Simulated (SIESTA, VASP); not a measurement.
A VASP calculation is set up with these files.

File POSCAR:
```
NbIr
1
    2.8782300000     0.0000000000     0.0000000000
    0.0000000000     2.8782300000     0.0000000000
    0.0000000000     0.0000000000     3.8741500000
Nb Ir
1 1
Direct
  0.5000000000   0.5000000000   0.5000000000
  0.0000000000   0.0000000000   0.0000000000
```

### KPOINTS
```
Automatic mesh
0
Gamma
9 9 7
0 0 0
```

**INCAR**
```
SYSTEM = NbIr
PREC = Accurate
ENCUT = 300
EDIFF = 1E-6
NELM = 100
ALGO = Normal
LREAL = .FALSE.
LASPH = .TRUE.
ISMEAR = -1
SIGMA = 0.1
LMAXMIX = 6
LWAVE = .FALSE.
LCHARG = .FALSE.
ISIF = 3
IBRION = 2
NSW = 50
EDIFFG = -0.01
```

POTCAR, in this order: Nb_sv Ir (LDA.64 set). Program: vasp_std.

Question: Translate it to SIESTA.

Answer: One input that does it (LDA PW92, numerical atomic orbitals DZP, PseudoDojo LDA standard norm-conserving potentials (rewritten from UPF to PSML)):
```
# files in the folder: Nb.psml Ir.psml (PseudoDojo LDA standard)
SystemName  NbIr
SystemLabel siesta

NumberOfAtoms                2
NumberOfSpecies              2
%block ChemicalSpeciesLabel
  1 41 Nb
  2 77 Ir
%endblock ChemicalSpeciesLabel
LatticeConstant              1.0 Ang
%block LatticeVectors
     2.878230000    0.000000000    0.000000000
     0.000000000    2.878230000    0.000000000
     0.000000000    0.000000000    3.874150000
%endblock LatticeVectors
AtomicCoordinatesFormat      Fractional
%block AtomicCoordinatesAndAtomicSpecies
     0.500000000    0.500000000    0.500000000  1
     0.000000000    0.000000000    0.000000000  2
%endblock AtomicCoordinatesAndAtomicSpecies

XC.functional                LDA
XC.authors                   PW92
PAO.BasisSize                DZP
PAO.EnergyShift              0.005 Ry
MeshCutoff                   350 Ry
%block kgrid.MonkhorstPack
    9   0   0  0.0
    0   9   0  0.0
    0   0   7  0.0
%endblock kgrid.MonkhorstPack
OccupationFunction           FD
ElectronicTemperature        0.1 eV

MaxSCFIterations             150
SCF.Mixer.Method             Pulay
SCF.Mixer.Weight             0.2
SCF.Mixer.History            8
SCF.DM.Tolerance             1.0E-05
Diag.ParallelOverK           true
MD.TypeOfRun                 CG
MD.Steps                     40
MD.MaxForceTol               0.02 eV/Ang
MD.VariableCell              true
MD.MaxStressTol              0.05 GPa
WriteForces                  true
```
Both inputs were run and reached self-consistency, which says nothing on mesh or cut-off. Potentials, basis and cut-offs are each code's own, so they don't translate, and total energies aren't comparable.

VASP's LDA is the Perdew-Zunger fit; the other code's may be Perdew-Wang, which differs slightly.

The structure comes from a computed database's NbIr entry (P4/mmm); how it stands against other phases isn't given here.
